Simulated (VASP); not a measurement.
# LiH, molecular dynamics at constant energy: which settings are enough?

LiH, molecule in box, 2 atoms in the cell. PBE, molecular dynamics; PAW potentials Li_sv, H (PBE set). VASP 6.6.1.

Wanted: spread of the conserved energy within 1 meV/atom.

Ensemble: NVE; Temperature set (K): 1000; Hydrogen mass (amu): natural.

POSCAR:
```
LiH
1.0
    9.0000000000      0.0000000000      0.0000000000
    0.0000000000      9.0000000000      0.0000000000
    0.0000000000      0.0000000000     11.0000000000
Li H
1 1
Direct
    0.5014444400      0.5023333300      0.4305590900
    0.5014444400      0.5023333300      0.5756227300
```

## Time step (fs)

| Time step (fs) | Spread of the conserved energy (meV/atom) | Time (s) |
|---|---|---|
| 3 | 0.9 | 36 |
| 2 | 0.4 | 45 |
| 1.5 | 0.2 | 47 |
| 1 | 0.1 | 56 |
| 0.75 | 0.1 | 69 |
| 0.5 | 0.1 | 80 |
| 0.25 (reference) | 0.0 | 181 |

## Question

The rows run from the loosest to the tightest. For each series: choose the loosest value from which every tighter one stays within the tolerance.

## Answer

- Time step (fs): 3

## All choices together

| Input | Spread of the conserved energy (meV/atom) | Time (s) |
|---|---|---|
| chosen settings | 0.9 | 36 |
| reference settings throughout | 0.0 | 181 |

The tolerance is met.

## The input

INCAR:
```
GGA = PE ; PREC = Normal
ENCUT = 500 ; EDIFF = 1E-6
NELMIN = 4 ; NELM = 60
ALGO = Normal ; LREAL = Auto
LASPH = T ; ISMEAR = 0
SIGMA = 0.05 ; ISYM = 0
LWAVE = F ; LCHARG = F
IBRION = 0 ; NSW = 13
POTIM = 3.0 ; TEBEG = 1000
MDALGO = 1 ; ANDERSEN_PROB = 0.0
ISIF = 0 ; RANDOM_SEED = 486607 0 0
NCORE = 4
```

KPOINTS:
```
k-points
0
Gamma
  1 1 1
```

Commands:
```
cat potpaw_PBE.64/Li_sv/POTCAR potpaw_PBE.64/H/POTCAR > POTCAR
mpirun -np 4 vasp_gam > vasp.out
```

Limits: 39 fs of 2 atoms are too short for converged averages.

The chosen input took VASP 6.6.1 36 s on 4 cores (AMD EPYC 7R43 (Zen 3)), a shared host.

## An input that fails: time step far too long

It runs to its end, but against the starting run it is off by 2.3 meV/atom in the spread of the conserved energy.

Changed tags against the starting input:
```
- NSW = 80
- POTIM = 0.5
+ NSW = 20
+ POTIM = 5
```
